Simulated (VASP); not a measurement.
# LaAg2 in VASP: single point with r2SCAN

Aim: the single point of LaAg2 with r2SCAN.

All numbers are computed with VASP 6.6.1; they aren't measurements. Logs are shortened: lines on timing, memory, paths and dates and some standing lists are left out, and cuts for length are marked.

## 1. The cell of the first run

The typed cell holds 3 atoms: a = 4.768 Å, b = 4.768 Å, c = 3.508 Å, α = 90.00°, β = 90.00°, γ = 120.00°.

## 2. Single point, r2SCAN

Contents of POSCAR:

```
LaAg2
1.0
    4.7677060000      0.0000000000      0.0000000000
   -2.3838530000      4.1289580000      0.0000000000
    0.0000000000      0.0000000000      3.5084930000
Ag La
2 1
Direct
    0.3333000000      0.6667000000      0.4500000000
    0.6667000000      0.3333000000      0.5500000000
    0.0000000000      0.0000000000      0.0000000000
```

Contents of INCAR.step1:

```
PREC     = Accurate       # precision mode
ENCUT    = 520            # plane-wave cutoff, eV
ISMEAR   = -1             # smearing method
SIGMA    = 0.1            # smearing width, eV
LREAL    = False          # projectors in reciprocal space
LASPH    = True           # aspherical terms in the spheres
NELM     = 100            # most SCF steps
NBANDS   = 24             # bands
GGA      = PE             # functional
ALGO     = Normal         # electronic algorithm
EDIFF    = 1E-4           # SCF threshold, eV
LWAVE    = True           # write WAVECAR
LCHARG   = False          # write CHGCAR
```

Contents of INCAR.step2:

```
PREC     = Accurate       # precision mode
ENCUT    = 520            # plane-wave cutoff, eV
EDIFF    = 1E-7           # SCF threshold, eV
ISMEAR   = -1             # smearing method
SIGMA    = 0.1            # smearing width, eV
LREAL    = False          # projectors in reciprocal space
LASPH    = True           # aspherical terms in the spheres
NELM     = 100            # most SCF steps
ALGO     = Normal         # electronic algorithm
ISIF     = 2              # what is computed and relaxed
LWAVE    = False          # write WAVECAR
LCHARG   = True           # write CHGCAR
METAGGA  = R2SCAN         # meta-GGA
LMIXTAU  = True         
LELF     = True           # ELF
LVHAR    = True         
NBANDS   = 24             # bands
ISTART   = 1
```

Contents of KPOINTS:

```
Automatic mesh
0
Gamma
  8 8 10
```

Potentials or basis: VASP PAW PBE potentials, release 64 (Ag, La).

Launch:

```sh
$ cat potpaw_PBE.64/Ag/POTCAR potpaw_PBE.64/La/POTCAR > POTCAR
$ cp INCAR.step1 INCAR
$ mpirun -np 1 vasp_std > vasp.out
$ cp INCAR.step2 INCAR
$ mpirun -np 1 vasp_std > vasp.out
```

OUTCAR:

```text
PREC = Accurate
   ENCUT = 520
   EDIFF = 1E-7
   ISMEAR = -1
   LREAL = False
   LASPH = True
   NELM = 100
   ISIF = 2
   METAGGA = R2SCAN
   ISTART = 1

 ion  position               nearest neighbor table
   1  0.333  0.667  0.450-   2 2.77   2 2.77   2 2.78   3 3.17   3 3.17   3 3.17   3 3.36   3 3.36
                             3 3.36
   2  0.667  0.333  0.550-   1 2.77   1 2.77   1 2.78   3 3.17   3 3.17   3 3.17   3 3.36   3 3.36
                             3 3.36
   3  0.000  0.000  0.000-   1 3.17   2 3.17   2 3.17   1 3.17   2 3.17   1 3.17   2 3.36   1 3.36
                             2 3.36   1 3.36   2 3.36   1 3.36

  LATTYP: Found a hexagonal cell.
 ALAT       =     4.7677060000
 C/A-ratio  =     0.7358870283

  Lattice vectors:

 A1 = (   4.7677060000,   0.0000000000,   0.0000000000)
 A2 = (  -2.3838530000,   4.1289580000,   0.0000000000)
 A3 = (   0.0000000000,   0.0000000000,   3.5084930000)

Analysis of symmetry for initial positions (statically):
=====================================================================
 Subroutine PRICEL returns:
 Original cell was already a primitive cell.

 Routine SETGRP: Setting up the symmetry group for a
 hexagonal supercell.

 Subroutine GETGRP returns: Found  4 space group operations
 (whereof  4 operations were pure point group operations)
 out of a pool of 24 trial point group operations.

The static configuration has the point symmetry C_2h.

Analysis of symmetry for dynamics (positions and initial velocities):
=====================================================================
 Subroutine PRICEL returns:
 Original cell was already a primitive cell.

 Routine SETGRP: Setting up the symmetry group for a
 hexagonal supercell.

 Subroutine GETGRP returns: Found  4 space group operations
 (whereof  4 operations were pure point group operations)
 out of a pool of 24 trial point group operations.

The dynamic configuration has the point symmetry C_2h.

 Subroutine INISYM returns: Found  4 space group operations
 (whereof  4 operations are pure point group operations),
 and found     1 'primitive' translations

----------------------------------------------------------------------------------------

                                     Primitive cell

  volume of cell :      69.0670

[... 84 lines left out ...]
   ISPIN  =      1    spin polarized calculation?
   LNONCOLLINEAR =      F non collinear calculations
   LSORBIT =      F    spin-orbit coupling
   LASPH  =      T    aspherical Exc in radial PAW
   ENCUT  =  520.0 eV  38.22 Ry    6.18 a.u.   8.86  8.86  6.52*2*pi/ulx,y,z
   NELM   =    100;   NELMIN=  2; NELMDL=  0     # of ELM steps
   EDIFF  = 0.1E-06   stopping-criterion for ELM
   LREAL  =      F    real-space projection
   EDIFFG = 0.1E-05   stopping-criterion for IOM
   NSW    =      0    number of steps for IOM
   IBRION =     -1    ionic relax: 0-MD 1-quasi-New 2-CG
   NFREE  =      0    steps in history (QN), initial steepest desc. (CG)
   ISIF   =      2    stress and relaxation
   ISYM   =      2    0-nonsym 1-usesym 2-fastsym
   POTIM  = 0.5000    time-step for ionic-motion
   TEBEG  =    0.0;   TEEND  =   0.0 temperature during run
   PSTRESS=    0.0 pullay stress
   NELECT =      33.0000    total number of electrons
   NUPDOWN=      -1.0000    fix difference up-down
   EMIN   =  10.00;   EMAX   =-10.00  energy-range for DOS
   EFERMI =   0.00;   METHOD = LEGACY
   ISMEAR =    -1;   SIGMA  =   0.10  broadening in eV -4-tet -1-fermi 0-gaus
   EFERMI_NEDOS =   21; number of points for ismear=-14 and -15
   IALGO  =     38    algorithm
   IMIX   =      4    mixing-type and parameters
     AMIX     =   0.40;   BMIX     =  1.00
     AMIX_MAG =   1.60;   BMIX_MAG =  1.00
  volume/ion in A,a.u.               =      23.02       155.36
  Fermi-wavevector in a.u.,A,eV,Ry     =   1.279841  2.418548 22.286242  1.637993
  Thomas-Fermi vector in A             =   2.412303
   LORBIT       =      0    0 simple, 1 ext, 2 COOP (PROOUT), +10 PAW based schemes
   METAGGA = R2SCAN    functional components
   LHFCALC =     F    Hartree Fock is set to
   AEXX    =    0.0000 exact exchange contribution
   IVDW    =     0    specifies the selected vdW correction
   LEPSILON=     F    determine dielectric tensor
   LRPA    =     F    only Hartree local field effects (RPA)
 non-spin polarized calculation
  energy-cutoff  :      520.00
  volume of cell :       69.07
 maximum number of plane-waves:      1885
   NGX = 17   NGY = 17   NGZ = 13

 number of electron      32.9999993 magnetization

 Free energy of the ion-electron system (eV)
  ---------------------------------------------------
  ext. energy  EPLUGINS =         0.00000000
  ---------------------------------------------------
  free energy    TOTEN  =       -73.26531791 eV

  energy without entropy =      -73.18194175  energy(sigma->0) =      -73.22362983

 E-fermi :   8.7037     XC(G=0): -11.6873

 val. band max:        8.6839936693   @ k =   0.3750   0.1250   0.1000
 cond. band min:       8.7210370822   @ k =   0.0000   0.2500   0.4000
 fundamental gap:      0.0370434130
 Fermi energy:         8.7037330263

 k-point     1 :       0.0000    0.0000    0.0000
  band No.  band energies     occupation
      1     -25.4642      2.00000
      2      -8.7454      2.00000
      3      -8.7453      2.00000
      4      -8.2003      2.00000
      5       2.2501      2.00000
      6       2.8151      2.00000
[... 637 lines left out ...]
     23      11.0461      0.00000
     24      11.0983      0.00000

 [... further k-points ...]

------------------------ aborting loop because EDIFF is reached ----------------------------------------

  FORCE on cell =-STRESS in cart. coord.  units (eV):
  Direction    XX          YY          ZZ          XY          YZ          ZX
  --------------------------------------------------------------------------------------
  -------------------------------------------------------------------------------------
  Total        1.9090618      1.9106502      1.5867012      0.0013728      0.0001225     -0.0002121
  in kB       44.2853432     44.3221908     36.8074040      0.0318461      0.0028406     -0.0049198
  external PRESSURE =      41.8049793 kB  Pullay stress =       0.0000000 kB

 VOLUME and BASIS-vectors are now :
 -----------------------------------------------------------------------------
  energy-cutoff  :      520.00
  volume of cell :       69.07
      direct lattice vectors                 reciprocal lattice vectors
     4.767706000  0.000000000  0.000000000     0.209744477  0.121095928  0.000000000
    -2.383853000  4.128958000  0.000000000     0.000000000  0.242191856  0.000000000
     0.000000000  0.000000000  3.508493000     0.000000000  0.000000000  0.285022658

 POSITION                                       TOTAL-FORCE (eV/Angst)
 -----------------------------------------------------------------------------------
     -0.00024      2.75278      1.57882         0.002216     -0.001279      0.414467
      2.38409      1.37618      1.92967        -0.002216      0.001279     -0.414467
      0.00000      0.00000      0.00000        -0.000000      0.000000      0.000000
 -----------------------------------------------------------------------------------
    total drift:                                0.000000      0.000000     -0.000000

  FREE ENERGIE OF THE ION-ELECTRON SYSTEM (eV)
  ---------------------------------------------------
  free  energy   TOTEN  =       -73.2653179148 eV

  energy  without entropy=      -73.1819417506  energy(sigma->0) =      -73.22362983
```

OUTCAR.step1:

```text
PREC = Accurate
   ENCUT = 520
   ISMEAR = -1
   LREAL = False
   LASPH = True
   NELM = 100
[... 874 lines left out ...]
     -0.00024      2.75278      1.57882         0.002266     -0.001309      0.366162
      2.38409      1.37618      1.92967        -0.002266      0.001309     -0.366162
      0.00000      0.00000      0.00000         0.000000      0.000000      0.000000
 -----------------------------------------------------------------------------------
    total drift:                               -0.000000     -0.000000      0.000000

  FREE ENERGIE OF THE ION-ELECTRON SYSTEM (eV)
  ---------------------------------------------------
  free  energy   TOTEN  =       -11.1209231428 eV

  energy  without entropy=      -11.0333473841  energy(sigma->0) =      -11.07713526
```

Run time: 11 min. Hardware: 1 thread of Intel Xeon Platinum 8488C (Sapphire Rapids), shared host; peak memory 0.45 GiB.

Results:

| Quantity | Value |
| --- | --- |
| Free energy | -73.2653 eV |
| Pressure | 4.2 GPa |
| Largest force | 0.414 eV/Å |
| Band gap on the k mesh | zero (an odd number of electrons rules out a gap without spin polarisation) |

Forces on the atoms (eV/Å):
```
Ag   0.002 -0.001  0.414
Ag  -0.002  0.001 -0.414
La   0.000  0.000  0.000
```

Caveat: the cell stands under pressure; the PAW data sets were made with another functional, which shifts forces and pressure a little; spin-orbit coupling is left out, which moves the levels of the heavy elements.
